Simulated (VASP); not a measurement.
Consider the following.

```yaml
crystal:
  lattice:
    - [3.80773, 0.00000, 0.00000]
    - [0.00000, 3.80773, 0.00000]
    - [0.00000, 0.00000, 3.80773]
  atoms:
    - { symbol: W, position: [0.00000, 0.00000, 0.00000] }
    - { symbol: O, position: [0.00000, 0.00000, 0.50000] }
    - { symbol: O, position: [0.50000, 0.00000, 0.00000] }
    - { symbol: O, position: [0.00000, 0.50000, 0.00000] }
```

Computed with r2SCAN meta-GGA with spin-orbit coupling, VASP's PBE PAW potentials (set 64) (plane waves; VASP). Numerical set-up: 520 eV cut-off, 5×5×5 Γ-centred mesh, Gaussian smearing of 0.050 eV, potentials W_sv O.

Problem. Give the energies of bands 25 to 38 at the high-symmetry points, in eV from the valence-band maximum.

Solution. 
```csv
band,Γ,X,M,R
25,-1.22,-2.49,-2.37,-5.40
26,-1.22,-2.49,-2.37,-5.40
27,-1.22,-1.53,-1.98,-0.02
28,-1.22,-1.53,-1.98,-0.02
29,-1.06,-1.18,-1.95,0.00
30,-1.06,-1.18,-1.95,0.00
31,-1.06,-1.09,-0.02,0.00
32,-1.06,-1.09,-0.02,0.00
33,0.68,0.90,4.20,5.59
34,0.68,0.90,4.20,5.59
35,0.68,4.20,4.49,5.59
36,0.68,4.20,4.49,5.59
37,1.24,4.50,5.80,6.17
38,1.24,4.50,5.80,6.17
```

The gap is indirect, 0.68 eV, from the valence maximum at R to the conduction minimum at Γ.

The structure comes from a computed database's WO3 entry (Pm-3m); how it stands against other phases isn't given here. It was relaxed first.
